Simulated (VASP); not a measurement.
# TePPb (P1) in VASP: a series of runs, part 2 of 2

VASP 6.6.1.

### Step 3. Single point, PBE

Input file INCAR:

```
ALGO = Normal ; EDIFF = 1E-6
ENCUT = 520 ; GGA = PE
ISIF = 2 ; ISMEAR = -1
LASPH = T ; LCHARG = F
LREAL = F ; LWAVE = F
NBANDS = 34 ; NELM = 60
PREC = Accurate ; SIGMA = 0.05
```

Input file KPOINTS:

```
k-points
0
Gamma
  4 4 2
```

Input file POSCAR:

```
TePPb
1.0
    0.0000000000      4.1907310000      0.0000001200
    4.1907310000      0.0000000000      0.0000001200
    2.0953657500      2.0953657500     -8.7013888800
P Te Pb
2 2 2
Direct
    0.4999350141      0.0105540446      0.0033592409
   -0.0065569684      0.4909939362      0.0022008048
    0.3097744406      0.3061891473      0.3824275779
    0.6877271087      0.6915839538      0.6209764027
    0.1157461241      0.1167523924      0.7683733160
    0.8867821390      0.8843878073      0.2286992617
```

Potentials or basis: VASP PAW PBE potentials, release 64 (P, Te, Pb_d).

Command:

```sh
> cat potpaw_PBE.64/P/POTCAR potpaw_PBE.64/Te/POTCAR potpaw_PBE.64/Pb_d/POTCAR > POTCAR
> mpirun -np 1 vasp_std > vasp.out
```

OUTCAR:

```text
EDIFF = 1E-6
   ENCUT = 520
   GGA = PE
   ISIF = 2
   ISMEAR = -1
   LASPH = T
   LREAL = F
   NELM = 60
   PREC = Accurate

 ion  position               nearest neighbor table
   1  0.500  0.011  0.003-   6 2.87   6 2.87   2 2.88   5 2.92   2 2.93   5 2.93
   2  0.993  0.491  0.002-   6 2.86   1 2.88   5 2.89   6 2.90   1 2.93   5 2.95
   3  0.310  0.306  0.382-   6 3.25   6 3.25   6 3.25   6 3.26   5 3.36   4 3.60   4 3.61   4 3.62
                             4 3.64
   4  0.688  0.692  0.621-   5 3.22   5 3.23   5 3.23   5 3.24   6 3.41   3 3.60   3 3.61   3 3.62
                             3 3.64
   5  0.116  0.117  0.768-   2 2.89   1 2.92   1 2.93   2 2.95   4 3.22   4 3.23   4 3.23   4 3.24
                             3 3.36   6 4.01
   6  0.887  0.884  0.229-   2 2.86   1 2.87   1 2.87   2 2.90   3 3.25   3 3.25   3 3.25   3 3.26
                             4 3.41   5 4.01

  LATTYP: Found a body centered tetragonal cell.
 ALAT       =     4.1907310000
 C/A-ratio  =     4.1526831476

  Lattice vectors:

 A1 = (  -2.0953657500,   2.0953652500,   8.7013890000)
 A2 = (   2.0953652500,  -2.0953657500,   8.7013890000)
 A3 = (   2.0953657500,   2.0953657500,  -8.7013888800)

Analysis of symmetry for initial positions (statically):
=====================================================================
 Subroutine PRICEL returns:
 Original cell was already a primitive cell.

 Routine SETGRP: Setting up the symmetry group for a
 body centered tetragonal supercell.

 Subroutine GETGRP returns: Found  1 space group operations
 (whereof  1 operations were pure point group operations)
 out of a pool of 16 trial point group operations.

The static configuration has the point symmetry C_1 .

Analysis of symmetry for dynamics (positions and initial velocities):
=====================================================================
 Subroutine PRICEL returns:
 Original cell was already a primitive cell.

[... 153 lines left out ...]
  volume/ion in A,a.u.               =      25.47       171.88
  Fermi-wavevector in a.u.,A,eV,Ry     =   1.128086  2.131773 17.314468  1.272577
  Thomas-Fermi vector in A             =   2.264774
   LORBIT       =      0    0 simple, 1 ext, 2 COOP (PROOUT), +10 PAW based schemes
   GGA     = PE    functional components
   LHFCALC =     F    Hartree Fock is set to
   AEXX    =    0.0000 exact exchange contribution
   IVDW    =     0    specifies the selected vdW correction
   LEPSILON=     F    determine dielectric tensor
   LRPA    =     F    only Hartree local field effects (RPA)
 non-spin polarized calculation
  energy-cutoff  :      520.00
  volume of cell :      152.82
 maximum number of plane-waves:      4144
   NGX = 15   NGY = 15   NGZ = 35

 number of electron      49.9999996 magnetization

 Free energy of the ion-electron system (eV)
  ---------------------------------------------------
  ext. energy  EPLUGINS =         0.00000000
  ---------------------------------------------------
  free energy    TOTEN  =       -21.77190440 eV

  energy without entropy =      -21.71360921  energy(sigma->0) =      -21.74275680

 E-fermi :   6.9164     XC(G=0): -10.1691

 val. band max:        6.9134488528   @ k =   0.0000   0.0000   0.0000
 cond. band min:       6.9215839975   @ k =   0.0000   0.0000   0.5000
 fundamental gap:      0.0081351447
 Fermi energy:         6.9164442559

 k-point     1 :       0.0000    0.0000    0.0000
  band No.  band energies     occupation
      1      -9.6926      2.00000
      2      -9.6852      2.00000
      3      -9.6713      2.00000
      4      -9.6640      2.00000
      5      -9.6616      2.00000
      6      -9.6386      2.00000
[... 729 lines left out ...]
     33      12.5552      0.00000
     34      12.6779      0.00000

------------------------ aborting loop because EDIFF is reached ----------------------------------------

  FORCE on cell =-STRESS in cart. coord.  units (eV):
  Direction    XX          YY          ZZ          XY          YZ          ZX
  --------------------------------------------------------------------------------------
  -------------------------------------------------------------------------------------
  Total       -0.7619834     -0.7446912     11.3435739     -0.1571139     -0.1243155     -0.2910777
  in kB       -7.9889180     -7.8076196    118.9302503     -1.6472409     -1.3033703     -3.0517664
  external PRESSURE =      34.3779042 kB  Pullay stress =       0.0000000 kB

 VOLUME and BASIS-vectors are now :
 -----------------------------------------------------------------------------
  energy-cutoff  :      520.00
  volume of cell :      152.82
      direct lattice vectors                 reciprocal lattice vectors
     0.000000000  4.190731000  0.000000120    -0.000000002  0.238621852  0.057462097
     4.190731000  0.000000000  0.000000120     0.238621852 -0.000000002  0.057462097
     2.095365750  2.095365750 -8.701388880     0.000000003  0.000000003 -0.114924180

 POSITION                                       TOTAL-FORCE (eV/Angst)
 -----------------------------------------------------------------------------------
      0.05127      2.10213     -0.02923         0.222047      0.034860      0.166001
      2.06224      4.16786     -0.01915        -0.051075     -0.071482      0.113045
      2.08448      2.09951     -3.32765         0.016471      0.075325     -0.542534
      4.19942      4.18325     -5.40336        -0.076110     -0.044783      0.570371
      2.09930      2.09508     -6.68591        -0.014562      0.023218      0.695985
      4.18544      4.19547     -1.99000        -0.096771     -0.017138     -1.002868
 -----------------------------------------------------------------------------------
    total drift:                               -0.000060      0.000031     -0.000010

  FREE ENERGIE OF THE ION-ELECTRON SYSTEM (eV)
  ---------------------------------------------------
  free  energy   TOTEN  =       -21.7719043989 eV

  energy  without entropy=      -21.7136092100  energy(sigma->0) =      -21.74275680
```

OSZICAR:

```text
N       E                     dE             d eps       ncg     rms          rms(c)
DAV:   1     0.467892779759E+03    0.46789E+03   -0.21880E+04  1360   0.147E+03
DAV:   2     0.291994503564E+02   -0.43869E+03   -0.42203E+03  1390   0.376E+02
DAV:   3    -0.194996904796E+02   -0.48699E+02   -0.46826E+02  1830   0.141E+02
DAV:   4    -0.218313193594E+02   -0.23316E+01   -0.22833E+01  1584   0.306E+01
DAV:   5    -0.219473372064E+02   -0.11602E+00   -0.11592E+00  1968   0.734E+00    0.680E+00
DAV:   6    -0.218140175635E+02    0.13332E+00   -0.44317E-01  1870   0.509E+00    0.419E+00
DAV:   7    -0.217930694567E+02    0.20948E-01   -0.21056E-01  1626   0.264E+00    0.290E+00
DAV:   8    -0.217734108566E+02    0.19659E-01   -0.92037E-02  1708   0.180E+00    0.304E-01
DAV:   9    -0.217720061520E+02    0.14047E-02   -0.17371E-02  1706   0.105E+00    0.247E-01
DAV:  10    -0.217719420556E+02    0.64096E-04   -0.30267E-03  1898   0.411E-01    0.154E-01
DAV:  11    -0.217719196169E+02    0.22439E-04   -0.41577E-04  1798   0.197E-01    0.926E-02
DAV:  12    -0.217719085869E+02    0.11030E-04   -0.95729E-05  1890   0.818E-02    0.452E-02
DAV:  13    -0.217719046133E+02    0.39736E-05   -0.20405E-05  1802   0.404E-02    0.896E-03
DAV:  14    -0.217719043989E+02    0.21437E-06   -0.19678E-06  1154   0.808E-03
   1 F= -.21771904E+02 E0= -.21742757E+02  d E =-.582952E-01
```

stdout:

```text
POSCAR found type information on POSCAR P TePb
 POSCAR found :  3 types and       6 ions
 scaLAPACK will be used
 LDA part: xc-table for (Slater+PW92), standard interpolation
 -----------------------------------------------------------------------------
|                                                                             |
|           W    W    AA    RRRRR   N    N  II  N    N   GGGG   !!!           |
|           W    W   A  A   R    R  NN   N  II  NN   N  G    G  !!!           |
|           W    W  A    A  R    R  N N  N  II  N N  N  G       !!!           |
|           W WW W  AAAAAA  RRRRR   N  N N  II  N  N N  G  GGG   !            |
|           WW  WW  A    A  R   R   N   NN  II  N   NN  G    G                |
|           W    W  A    A  R    R  N    N  II  N    N   GGGG   !!!           |
|                                                                             |
|     Your reciprocal lattice and k-lattice belong to different lattice       |
|     classes:                                                                |
|                                                                             |
|        The reciprocal lattice is body-centered tetragonal,                  |
|        whereas your k-lattice is base-centered monoclinic.                  |
|                                                                             |
|     Results are often still useful ...                                      |
|                                                                             |
 -----------------------------------------------------------------------------

 POSCAR, INCAR and KPOINTS ok, starting setup
 FFT: planning ... GRIDC
 FFT: planning ... GRID_SOFT
 FFT: planning ... GRID
 WAVECAR not read
 entering main loop
```

It took 1.7 min on 1 thread of Intel Xeon Platinum 8488C (Sapphire Rapids), shared host; peak memory 0.3 GiB.

Results:

```yaml
Free_energy: -21.7719 eV
Pressure: 3.4 GPa
Largest_force: 1.008 eV/Å
Band_gap_on_the_k_mesh: none (metal or under the smearing width)
```

Forces on the atoms (eV/Å):
```
P    0.222  0.035  0.166
P   -0.051 -0.071  0.113
Te   0.016  0.075 -0.543
Te  -0.076 -0.045  0.570
Pb  -0.015  0.023  0.696
Pb  -0.097 -0.017 -1.003
```

Stress tensor (GPa, compression positive):
```
-0.80 -0.16 -0.31
-0.16 -0.78 -0.13
-0.31 -0.13 11.89
```

Caveat: the k mesh is coarse (spacing up to 0.39 Å⁻¹), so the values aren't converged; forces of over 1 eV/Å show positions far from the minimum, so gaps and moduli don't describe the material at rest. Spin-orbit coupling is left out, which matters for the levels of Pb, Te.
